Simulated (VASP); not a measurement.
All values below come from PBE GGA, VASP's PBE PAW potentials (set 64) (plane waves; VASP).

VASP input:

### POSCAR
```
CdTe
1.0
  0.0000000000   2.8562635467   2.8562635467
  2.8562635467   0.0000000000   2.8562635467
  2.8562635467   2.8562635467   0.0000000000
Cd Te
1 1
Cartesian
  0.0000000000   0.0000000000   0.0000000000
  1.4281317734   1.4281317734   1.4281317734
```

### INCAR
```
! general
SYSTEM   =  CdTe
PREC     =  Accurate
ENCUT    =  500
LREAL    =  F
LASPH    =  T

! electronic loop
EDIFF    =  1E-6
NELM     =  100
ALGO     =  Normal
LMAXMIX  =  4

! smearing
ISMEAR   =  0
SIGMA    =  0.05

! functional
GGA      =  PE

! ions
IBRION   =  2
NSW      =  40
ISIF     =  3
EDIFFG   =  -0.02
PSTRESS  =  450

! output
LWAVE    =  F
LCHARG   =  F
```

### KPOINTS
```
Automatic mesh
0
Gamma
8 8 8
0 0 0
```

POTCAR, in this order: Cd Te (PBE.64 set). Program: vasp_std.

Unless said otherwise, spin-orbit coupling is left out, though it shifts the bands of the heavy elements here.

Question: What does the run give for the energy per atom (σ→0, without the pV term) and band gap (on the k-mesh)?

Answer: 
The energy per atom (σ→0) is -1.208 eV/atom and the band gap (on the k-mesh) is 1.48 eV.

File OSZICAR:
```
...
DAV:   7    -0.241820922733E+01    0.29827E-01   -0.22058E-01   879   0.410E+00    0.223E+00
DAV:   8    -0.241690598536E+01    0.13032E-02   -0.24214E-02   799   0.248E+00    0.905E-01
DAV:   9    -0.241682832310E+01    0.77662E-04   -0.22807E-03   829   0.458E-01    0.250E-01
DAV:  10    -0.241687829040E+01   -0.49967E-04   -0.13564E-04   884   0.118E-01    0.791E-02
DAV:  11    -0.241689106120E+01   -0.12771E-04   -0.37144E-05   839   0.687E-02    0.141E-02
DAV:  12    -0.241689367238E+01   -0.26112E-05   -0.41329E-06   869   0.249E-02    0.476E-03
DAV:  13    -0.241689404126E+01   -0.36889E-06   -0.93456E-07   597   0.849E-03
   1 F= 0.10672718E+02 E0= 0.10672718E+02  d E =0.106727E+02
```

The compound is CdTe in the zinc blende structure. It was relaxed first under an external pressure of 45 GPa. At this pressure the structure is hypothetical, held by symmetry: real CdTe leaves zinc blende for rock salt at a far lower pressure. The F and E0 in the last line of OSZICAR include the pV term, so they are enthalpies.
